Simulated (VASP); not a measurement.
A run of VASP 6.6.1 is set up as follows.

File INCAR:

```
SYSTEM = InAg
ALGO = Fast
EDIFF = 1E-6
ENCUT = 520
GGA = PE
GGA_COMPAT = .False.
ISIF = 2
ISMEAR = 0
LASPH = .True.
LCHARG = .True.
LMAXMIX = 4
LORBIT = 11
LORBMOM = .True.
LREAL = .False.
LSORBIT = .True.
LVHAR = .True.
LWAVE = .False.
MAGMOM = 0 0 0 0 0 0
NBANDS = 36
NELM = 150
PREC = Accurate
SIGMA = 0.2332
```

Contents of KPOINTS:

```
k-points
0
Gamma
  10 10 10
  0 0 0
```

Contents of POSCAR:

```
InAg
1.0
    3.4189400000      0.0000000000      0.0000000000
    0.0000000000      3.4189400000      0.0000000000
    0.0000000000      0.0000000000      3.4189400000
In Ag
1 1
Direct
    0.5000000000      0.5000000000      0.5000000000
    0.0000000000      0.0000000000      0.0000000000
```

Potentials or basis: VASP PAW PBE potentials, release 64 (In_d, Ag).

Command:

```console
$ cat potpaw_PBE.64/In_d/POTCAR potpaw_PBE.64/Ag/POTCAR > POTCAR
$ mpirun -np 1 vasp_ncl > vasp.out
```

Problem. Predict the pressure.

Solution. 5.4 GPa.

Problem. What does it give for the net moment?

Solution. 0.00 μB per cell.

Moments on the atoms (μB; x, y, z):
```
In  0.00 0.00 0.00
Ag  0.00 0.00 0.00
```

Time and hardware: the PBE single point with spin-orbit coupling behind this (2 atoms in its input) took 2.2 min on one MPI rank of Intel Xeon 6975P-C (Granite Rapids). The host was shared, so the time is rough.
